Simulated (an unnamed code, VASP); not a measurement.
**Te2Pt: VASP beside the unnamed code**

Aim: how closely do two programs agree when they are given the same cell, functional and k mesh? The cell is taken from a series of runs on this material, whose earlier steps may have relaxed, scaled, displaced or heated it; both programs get it as it stands.

Program: the unnamed code. Level of theory: plane waves, with VASP 6.6.1 beside it; LDA. Results are calculated unless marked as measured.

## Step 1: Set-up

The cell holds 3 atoms: 1 Pt and 2 Te. Its edges and angles: a = 3.937 Å, b = 3.879 Å, c = 30.424 Å, α = 90.0°, β = 90.0°, γ = 120.5°. Vacuum lies along c.

As a file:

```xyz
3
Lattice="3.9375 0.0000 0.0000 -1.9687 3.3418 0.0000 0.0000 0.0000 30.4240" Properties=species:S:1:pos:R:3
Pt    0.0000    0.0000   10.0000
Te    0.0000    2.2435   11.3956
Te    1.9687    1.0983    8.6044
```

## Step 2: VASP: zone-centre phonons, LDA, pair 1

Second derivatives magnify differences that forces hide, and they need a tight electronic threshold.

Lines of VASP's logs that name or quote its potential files are left out.

Contents of INCAR:

```
SYSTEM = Te2Pt
PREC = Accurate
ENCUT = 500
EDIFF = 1E-08
NELM = 120
ISMEAR = 0
SIGMA = 0.01
LREAL = .FALSE.
ALGO = Normal
GGA = PW92
NBANDS = 17
LASPH = .TRUE.
LORBIT = 11
LWAVE = .FALSE.
LCHARG = .FALSE.
ISIF = 2
IBRION = 8
GGA_COMPAT = .FALSE.
EFERMI = MIDGAP
NELMDL = -8
KPAR = 2
```

Contents of POSCAR:

```
Te2Pt
1.0
    3.9374991884      0.0000000000      0.0000000000
   -1.9687495942      3.3417748381      0.0000000000
    0.0000000000      0.0000000000     30.4240000000
Pt Te
1 2
Direct
    0.0000000000      0.0000000000      0.3286878780
    0.3356777881      0.6713555762      0.3745583402
    0.6643222119      0.3286444238      0.2828174158
```

Contents of KPOINTS:

```
Automatic mesh
0
Gamma
9 9 1
0 0 0
```

Potentials, in the order of the species: Pt and Te (LDA family, release 64).

On the command line:

```console
> mpirun -np 2 vasp_std
```

Numbers of over 12 decimals in the logs are rounded to 6 here.

Log:

```text
[banner, memory and clock lines left out]
running    2 mpi-ranks, on    1 nodes
 distrk:  each k-point on    1 cores,    2 groups
 distr:  one band on    1 cores,    1 groups

 POSCAR found type information on POSCAR PtTe
 POSCAR found :  2 types and       3 ions
|                                                                             |
|               ----> ADVICE to this user running VASP <----                  |
|                                                                             |
|     You enforced a specific xc type in the INCAR file but a different       |
|     [... a line on the potential file left out ...]
|     I HOPE YOU KNOW WHAT YOU ARE DOING!                                     |
|                                                                             |

 LDA part: xc-table for (Slater(with rela. corr.)+PW92), standard interpolation
 POSCAR, INCAR and KPOINTS ok, starting setup
 FFT: planning ... GRIDC
 FFT: planning ... GRID_SOFT
 FFT: planning ... GRID
 WAVECAR not read
 entering main loop
       N       E                     dE             d eps       ncg     rms          rms(c)
DAV:   1     0.163671883633E+03    0.16367E+03   -0.63121E+03   850   0.858E+02
DAV:   2     0.257213248194E+01   -0.16110E+03   -0.15173E+03  1369   0.148E+02
DAV:   3    -0.161612835123E+02   -0.18733E+02   -0.18606E+02  1044   0.634E+01
DAV:   4    -0.165287049375E+02   -0.36742E+00   -0.36705E+00  1289   0.105E+01
DAV:   5    -0.165338203666E+02   -0.51154E-02   -0.51152E-02  1337   0.117E+00
DAV:   6    -0.165339024181E+02   -0.82051E-04   -0.82051E-04  1305   0.104E-01
DAV:   7    -0.165339052230E+02   -0.28049E-05   -0.28050E-05  1356   0.172E-02
DAV:   8    -0.165339053108E+02   -0.87774E-07   -0.87758E-07  1321   0.221E-03    0.131E+01
DAV:   9    -0.161053446810E+02    0.42856E+00   -0.24938E+00   864   0.137E+01    0.791E+00
DAV:  10    -0.160254122300E+02    0.79932E-01   -0.10239E+00   973   0.924E+00    0.297E+00
DAV:  11    -0.159468692688E+02    0.78543E-01   -0.15845E-01  1070   0.391E+00    0.719E-01
DAV:  12    -0.159445262175E+02    0.23431E-02   -0.44356E-02  1067   0.153E+00    0.314E-01
DAV:  13    -0.159444838976E+02    0.42320E-04   -0.18830E-03  1125   0.319E-01    0.312E-01
DAV:  14    -0.159445761335E+02   -0.92236E-04   -0.14699E-04  1030   0.736E-02    0.988E-02
[...]
DAV:  25    -0.159447461268E+02   -0.17337E-06   -0.64348E-09   974   0.610E-04    0.434E-04
DAV:  26    -0.159447462492E+02   -0.12235E-06   -0.13023E-09   969   0.280E-04    0.158E-04
DAV:  27    -0.159447465562E+02   -0.30702E-06   -0.30500E-09   840   0.296E-04    0.248E-04
DAV:  28    -0.159447466219E+02   -0.65663E-07   -0.21500E-10   901   0.778E-05    0.151E-04
DAV:  29    -0.159447466950E+02   -0.73163E-07    0.30396E-11   866   0.535E-05    0.577E-05
DAV:  30    -0.159447467116E+02   -0.16540E-07    0.29539E-10   944   0.582E-05    0.674E-05
DAV:  31    -0.159447467232E+02   -0.11659E-07    0.29908E-10   748   0.268E-05    0.707E-06
DAV:  32    -0.159447467281E+02   -0.49001E-08    0.33299E-10   844   0.155E-05
   1 F= -.15944747E+02 E0= -.15944747E+02  d E =0.000000E+00
 Linear response reoptimize wavefunctions to high precision
DAV:   1    -0.159447467303E+02   -0.21321E-08    0.34065E-10   827   0.799E-06
DAV:   2    -0.159447467302E+02    0.50022E-10    0.35022E-10   798   0.210E-06
 Linear response DOF=           6
 Linear response progress:
  Degree of freedom:   1/  6
       N       E                     dE             d eps       ncg     rms          rms(c)
RMM:   1    -0.256138241467E+00   -0.25614E+00   -0.25021E-01  1536   0.331E+00
RMM:   2    -0.251158235979E+00    0.49800E-02   -0.67235E-03  1292   0.487E-01    0.190E-01
RMM:   3    -0.251083191389E+00    0.75045E-04   -0.35700E-04  1313   0.119E-01    0.114E-01
RMM:   4    -0.251579041861E+00   -0.49585E-03   -0.57907E-04  1358   0.131E-01    0.188E-02
RMM:   5    -0.251527973485E+00    0.51068E-04   -0.38400E-05  1362   0.382E-02    0.809E-03
RMM:   6    -0.251530068059E+00   -0.20946E-05   -0.38224E-06  1427   0.110E-02    0.218E-03
RMM:   7    -0.251518019737E+00    0.12048E-04   -0.53744E-07  1459   0.394E-03    0.155E-03
RMM:   8    -0.251509303047E+00    0.87167E-05   -0.12772E-07  1456   0.193E-03    0.360E-04
RMM:   9    -0.251506985200E+00    0.23178E-05   -0.16124E-08  1501   0.625E-04    0.224E-04
RMM:  10    -0.251507593133E+00   -0.60793E-06   -0.96573E-09  1484   0.341E-04    0.510E-05
RMM:  11    -0.251507929576E+00   -0.33644E-06    0.72243E-08  1550   0.927E-05    0.124E-05
RMM:  12    -0.251508068899E+00   -0.13932E-06    0.26411E-08  1522   0.252E-05    0.520E-06
RMM:  13    -0.251508066516E+00    0.23827E-08    0.24605E-08  1523   0.125E-05    0.356E-06
 first order change of Fermi-energy   0.11290E-02
 force on displaced ion       1 direction 1 : -14.478   0.000   0.000
 Linear response progress:
  Degree of freedom:   2/  6
       N       E                     dE             d eps       ncg     rms          rms(c)
RMM:   1    -0.255820359186E+00   -0.25582E+00   -0.24914E-01  1553   0.331E+00
RMM:   2    -0.251016952871E+00    0.48034E-02   -0.68033E-03  1299   0.490E-01    0.191E-01
RMM:   3    -0.250941592809E+00    0.75360E-04   -0.37093E-04  1320   0.122E-01    0.114E-01
RMM:   4    -0.251452366728E+00   -0.51077E-03   -0.59935E-04  1371   0.134E-01    0.191E-02
[...]
first order change of Fermi-energy   0.30917E-02
 force on displaced ion       1 direction 2 :   0.000 -14.850  -0.213
 Linear response progress:
  Degree of freedom:   3/  6
       N       E                     dE             d eps       ncg     rms          rms(c)
RMM:   1    -0.289780462274E+00   -0.28978E+00   -0.25208E-01  1609   0.332E+00
RMM:   2    -0.284010034839E+00    0.57704E-02   -0.69330E-03  1319   0.518E-01    0.204E-01
RMM:   3    -0.283921557665E+00    0.88477E-04   -0.43507E-04  1316   0.133E-01    0.113E-01
RMM:   4    -0.284315261016E+00   -0.39370E-03   -0.49089E-04  1449   0.120E-01    0.245E-02
RMM:   5    -0.284381279543E+00   -0.66019E-04   -0.14628E-05  1438   0.245E-02    0.137E-02
RMM:   6    -0.284371887323E+00    0.93922E-05   -0.10532E-05  1413   0.158E-02    0.458E-03
RMM:   7    -0.284361440787E+00    0.10447E-04   -0.11644E-06  1503   0.548E-03    0.171E-03
RMM:   8    -0.284348029975E+00    0.13411E-04   -0.10669E-07  1515   0.188E-03    0.434E-04
RMM:   9    -0.284346463901E+00    0.15661E-05   -0.10270E-08  1528   0.426E-04    0.215E-04
RMM:  10    -0.284347507442E+00   -0.10435E-05    0.64409E-09  1542   0.226E-04    0.111E-04
RMM:  11    -0.284347797314E+00   -0.28987E-06    0.33999E-09  1502   0.359E-04    0.151E-04
RMM:  12    -0.284347591776E+00    0.20554E-06    0.76152E-08  1588   0.195E-04    0.404E-05
RMM:  13    -0.284347537595E+00    0.54181E-07   -0.76131E-08  1588   0.109E-04    0.243E-05
RMM:  14    -0.284347524784E+00    0.12811E-07    0.30363E-08  1592   0.537E-05    0.241E-05
RMM:  15    -0.284347580655E+00   -0.55870E-07   -0.12890E-08  1671   0.919E-05    0.188E-05
RMM:  16    -0.284347615956E+00   -0.35301E-07    0.18606E-09  1604   0.237E-05    0.722E-06
RMM:  17    -0.284347585797E+00    0.30159E-07    0.10675E-08  1683   0.428E-05    0.386E-06
RMM:  18    -0.284347589185E+00   -0.33885E-08    0.59163E-09  1455   0.102E-05    0.336E-06
 first order change of Fermi-energy   0.87821E-04
 force on displaced ion       1 direction 3 :  -0.000  -0.213 -14.329
 Linear response progress:
  Degree of freedom:   4/  6
       N       E                     dE             d eps       ncg     rms          rms(c)
RMM:   1    -0.429196137418E-01   -0.42920E-01    0.34492E-02  3460   0.110E+00
RMM:   2    -0.424430037883E-01    0.47661E-03   -0.20866E-03  2302   0.236E-01    0.908E-02
RMM:   3    -0.423865285168E-01    0.56475E-04   -0.12143E-04  2299   0.620E-02    0.577E-02
RMM:   4    -0.423222442066E-01    0.64284E-04   -0.28362E-05  2393   0.295E-02    0.853E-03
RMM:   5    -0.423120756023E-01    0.10169E-04   -0.12339E-06  2478   0.721E-03    0.388E-03
RMM:   6    -0.423063858255E-01    0.56898E-05   -0.12900E-07  2464   0.258E-03    0.133E-03
RMM:   7    -0.423057464512E-01    0.63937E-06    0.47780E-08  2516   0.735E-04    0.584E-04
RMM:   8    -0.423055593700E-01    0.18708E-06   -0.51481E-08  2493   0.333E-04    0.214E-04
RMM:   9    -0.423054726509E-01    0.86719E-07    0.55907E-09  2509   0.123E-04    0.464E-05
RMM:  10    -0.423054617413E-01    0.10910E-07    0.52217E-09  2528   0.514E-05    0.770E-06
RMM:  11    -0.423054622831E-01   -0.54180E-09   -0.12599E-08  2573   0.154E-05    0.383E-06
 first order change of Fermi-energy  -0.84766E-03
 force on displaced ion       2 direction 1 :  -7.854  -0.000   0.001
 Linear response progress:
  Degree of freedom:   5/  6
       N       E                     dE             d eps       ncg     rms          rms(c)
RMM:   1    -0.426738922409E-01   -0.42674E-01    0.32196E-02  2107   0.109E+00
RMM:   2    -0.421043505140E-01    0.56954E-03   -0.21442E-03  1412   0.236E-01    0.897E-02
RMM:   3    -0.420449699366E-01    0.59381E-04   -0.11592E-04  1400   0.619E-02    0.569E-02
RMM:   4    -0.419812807078E-01    0.63689E-04   -0.28598E-05  1454   0.290E-02    0.882E-03
RMM:   5    -0.419710088898E-01    0.10272E-04   -0.23608E-06  1515   0.753E-03    0.388E-03
RMM:   6    -0.419670430669E-01    0.39658E-05    0.18884E-07  1506   0.271E-03    0.218E-03
RMM:   7    -0.419647473165E-01    0.22958E-05   -0.44279E-08  1517   0.124E-03    0.845E-04
RMM:   8    -0.419645459314E-01    0.20139E-06   -0.26655E-08  1534   0.551E-04    0.277E-04
RMM:   9    -0.419643971601E-01    0.14877E-06   -0.31720E-08  1556   0.148E-04    0.728E-05
RMM:  10    -0.419643667640E-01    0.30396E-07   -0.37391E-08  1543   0.550E-05    0.293E-05
RMM:  11    -0.419643631961E-01    0.35679E-08   -0.20568E-08  1539   0.339E-05    0.456E-06
 first order change of Fermi-energy   0.43383E+00
 force on displaced ion       2 direction 2 :   0.000  -8.041  -0.072
 Linear response progress:
  Degree of freedom:   6/  6
       N       E                     dE             d eps       ncg     rms          rms(c)
RMM:   1    -0.784455089014E-01   -0.78446E-01    0.30422E-02  2001   0.108E+00
RMM:   2    -0.773708540620E-01    0.10747E-02   -0.18436E-03  1395   0.236E-01    0.158E-01
RMM:   3    -0.772038947339E-01    0.16696E-03   -0.16771E-04  1462   0.662E-02    0.107E-01
RMM:   4    -0.770772445061E-01    0.12665E-03   -0.12534E-04  1534   0.488E-02    0.223E-02
RMM:   5    -0.770699775149E-01    0.72670E-05   -0.16577E-05  1497   0.189E-02    0.119E-02
RMM:   6    -0.770785968975E-01   -0.86194E-05   -0.32266E-06  1511   0.819E-03    0.609E-03
RMM:   7    -0.770819090765E-01   -0.33122E-05   -0.27701E-07  1529   0.302E-03    0.209E-03
RMM:   8    -0.770824306579E-01   -0.52158E-06   -0.36597E-07  1522   0.197E-03    0.135E-03
RMM:   9    -0.770845403124E-01   -0.21097E-05   -0.73277E-08  1510   0.670E-04    0.558E-04
RMM:  10    -0.770865474944E-01   -0.20072E-05   -0.26575E-08  1522   0.401E-04    0.316E-04
RMM:  11    -0.770894508537E-01   -0.29034E-05   -0.10594E-07  1541   0.539E-04    0.287E-04
RMM:  12    -0.770900894029E-01   -0.63855E-06   -0.24554E-07  1607   0.259E-04    0.142E-04
RMM:  13    -0.770908536344E-01   -0.76423E-06   -0.33158E-07  1582   0.203E-04    0.499E-05
RMM:  14    -0.770909377409E-01   -0.84107E-07   -0.28036E-07  1603   0.672E-05    0.460E-05
RMM:  15    -0.770910031617E-01   -0.65421E-07   -0.12377E-07  1682   0.143E-04    0.532E-05
RMM:  16    -0.770910175600E-01   -0.14398E-07   -0.89522E-08  1616   0.357E-05    0.411E-05
RMM:  17    -0.770910638836E-01   -0.46324E-07    0.36793E-08  1679   0.485E-05    0.952E-06
RMM:  18    -0.770910668352E-01   -0.29516E-08   -0.58141E-09  1554   0.194E-05    0.785E-06
 first order change of Fermi-energy  -0.39364E-01
 force on displaced ion       2 direction 3 :  -0.000  -0.075  -9.669
 Linear response finished
```

Parts of OUTCAR (step 2):

```text
ion  position               nearest neighbor table
   1  0.000  0.000  0.329-   2 2.64   3 2.64   3 2.65   2 2.65   2 2.65   3 2.65
   2  0.336  0.671  0.375-   1 2.64   1 2.65   1 2.65   3 3.55   3 3.60   3 3.60
   3  0.664  0.329  0.283-   1 2.64   1 2.65   1 2.65   2 3.55   2 3.60   2 3.60

  LATTYP: Found a base centered orthorhombic cell.
 ALAT       =     3.9374991884
 B/A-ratio  =     1.6974097914
 C/A-ratio  =     7.7267317514

 Subroutine GETGRP returns: Found  4 space group operations
 (whereof  2 operations were pure point group operations)

The static configuration has the point symmetry C_1h.
 The point group associated with its full space group is C_2h.

 Found     25 irreducible k-points:

   k-points           NKPTS =     25   k-points in BZ     NKDIM =     25   number of bands    NBANDS=     17

   dimension x,y,z NGX =    30 NGY =   28 NGZ =  224
   dimension x,y,z NGXF=    60 NGYF=   56 NGZF=  448

   ENCUT  =  500.0 eV  36.75 Ry    6.06 a.u.   7.18  7.07 55.47*2*pi/ulx,y,z

   NELECT =      22.0000    total number of electrons

 k-points in reciprocal lattice and weights: Automatic mesh
   0.00000000  0.00000000  0.00000000       0.012
   0.11111111 -0.00000000  0.00000000       0.049
   0.22222222 -0.00000000  0.00000000       0.049
   0.33333333 -0.00000000  0.00000000       0.049
   0.44444444 -0.00000000  0.00000000       0.049
   0.00000000  0.11111111  0.00000000       0.025
   0.11111111  0.11111111  0.00000000       0.049
   0.22222222  0.11111111  0.00000000       0.049
   0.33333333  0.11111111  0.00000000       0.049
[...]
0.00000000  0.44444444  0.00000000       0.025
   0.11111111  0.44444444  0.00000000       0.025

 average (electrostatic) potential at core
       1 -77.1903       2 -97.8654       3 -97.8654

  Total        0.4345183      1.2519589      0.0673879      0.0000000     -0.0017291      0.0000000
  in kB        1.7390204      5.0105647      0.2696986      0.0000000     -0.0069203      0.0000000
  external PRESSURE =       2.3397612 kB  Pullay stress =       0.0000000 kB

  energy-cutoff  :      500.00
  volume of cell :      400.33
      direct lattice vectors                 reciprocal lattice vectors
     3.937499188  0.000000000  0.000000000     0.253968306  0.149621092  0.000000000
    -1.968749594  3.341774838  0.000000000     0.000000000  0.299242184  0.000000000
     0.000000000  0.000000000 30.424000000     0.000000000  0.000000000  0.032868788

 POSITION                                       TOTAL-FORCE (eV/Angst)
 -----------------------------------------------------------------------------------
      0.00000      0.00000     10.00000         0.000000      0.000000     -0.000000
      0.00000      2.24352     11.39556         0.000000     -0.000745      0.029483
      1.96875      1.09826      8.60444        -0.000000      0.000745     -0.029483
 -----------------------------------------------------------------------------------
    total drift:                               -0.000000     -0.000001     -0.000007

 Eigenvectors and eigenvalues of the dynamical matrix
 ----------------------------------------------------

   1 f  =    5.743762 THz    36.089121 2PiTHz  191.591275 cm-1    23.754280 meV
             X         Y         Z           dx          dy          dz
      0.000000  0.000000 10.000000    -0.000000   -0.708526   -0.254602
      0.000000  2.243519 11.395563     0.000000    0.437935    0.157471
      1.968750  1.098256  8.604437     0.000000    0.437935    0.157471

   2 f  =    5.657192 THz    35.545184 2PiTHz  188.703606 cm-1    23.396255 meV
             X         Y         Z           dx          dy          dz
      0.000000  0.000000 10.000000    -0.752823    0.000000    0.000000
      0.000000  2.243519 11.395563     0.465434   -0.000000   -0.000000
      1.968750  1.098256  8.604437     0.465434   -0.000000   -0.000000

   3 f  =    5.612499 THz    35.264369 2PiTHz  187.212801 cm-1    23.211419 meV
             X         Y         Z           dx          dy          dz
      0.000000  0.000000 10.000000     0.000000   -0.254685    0.708534
      0.000000  2.243519 11.395563    -0.000000    0.157404   -0.437929
      1.968750  1.098256  8.604437    -0.000000    0.157404   -0.437929

   4 f  =    4.829326 THz    30.343550 2PiTHz  161.088974 cm-1    19.972478 meV
             X         Y         Z           dx          dy          dz
      0.000000  0.000000 10.000000    -0.000000    0.000000   -0.000000
      0.000000  2.243519 11.395563     0.000000    0.007939    0.707062
      1.968750  1.098256  8.604437    -0.000000   -0.007939   -0.707062

   5 f  =    4.072537 THz    25.588506 2PiTHz  135.845217 cm-1    16.842653 meV
             X         Y         Z           dx          dy          dz
      0.000000  0.000000 10.000000    -0.000000   -0.000000    0.000000
      0.000000  2.243519 11.395563     0.000000    0.707062   -0.007939
      1.968750  1.098256  8.604437    -0.000000   -0.707062    0.007939

   6 f  =    4.027523 THz    25.305673 2PiTHz  134.343706 cm-1    16.656489 meV
             X         Y         Z           dx          dy          dz
      0.000000  0.000000 10.000000     0.000000   -0.000000    0.000000
      0.000000  2.243519 11.395563     0.707107   -0.000000   -0.000000
      1.968750  1.098256  8.604437    -0.707107    0.000000    0.000000

   7 f/i=    0.000089 THz     0.000561 2PiTHz    0.002978 cm-1     0.000369 meV
             X         Y         Z           dx          dy          dz
      0.000000  0.000000 10.000000     0.658223    0.000000    0.000000
      0.000000  2.243519 11.395563     0.532326    0.000000    0.000000
      1.968750  1.098256  8.604437     0.532326    0.000000    0.000000

   8 f/i=    0.000266 THz     0.001673 2PiTHz    0.008881 cm-1     0.001101 meV
             X         Y         Z           dx          dy          dz
      0.000000  0.000000 10.000000    -0.000000    0.502501    0.425079
      0.000000  2.243519 11.395563    -0.000000    0.406423    0.343832
      1.968750  1.098256  8.604437    -0.000000    0.406423    0.343832

   9 f/i=    0.000988 THz     0.006206 2PiTHz    0.032946 cm-1     0.004085 meV
             X         Y         Z           dx          dy          dz
      0.000000  0.000000 10.000000    -0.000000    0.424993   -0.502460
      0.000000  2.243519 11.395563    -0.000000    0.343886   -0.406448
      1.968750  1.098256  8.604437    -0.000000    0.343886   -0.406448

 ELASTIC MODULI CONTR FROM IONIC RELAXATION (kBar)
 Direction    XX          YY          ZZ          XY          YZ          ZX
 --------------------------------------------------------------------------------
 XX        -150.1284    -76.2081   -147.4084     -0.0000     68.9307      0.0000
 YY         -76.2081   -162.2120   -149.0969     -0.0000    -78.8499      0.0000
 ZZ        -147.4084   -149.0969   -189.3915     -0.0000     -0.7636      0.0000
 XY          -0.0000     -0.0000     -0.0000    -40.6859      0.0000     69.0595
 YZ          68.9307    -78.8499     -0.7636      0.0000   -136.5624     -0.0000
 ZX           0.0000      0.0000      0.0000     69.0595     -0.0000   -117.2203
 --------------------------------------------------------------------------------
```

(Part 1 of 2 ends here.)

[Lines on the potential files, build, host, timing and source positions are cut from VASP's logs without a mark.]

[Logs are printed without paths, hosts, clocks, repeated set-up lines and the standing remarks that a program may print on its own settings, such as how far it seeks lower states.]

[Hosts, paths, dates, database ids (printed as entryN), source tags and the programs' standing remarks are cut or masked in the printed files.]

[VASP runs that did not converge can be left out without a line of their own.]
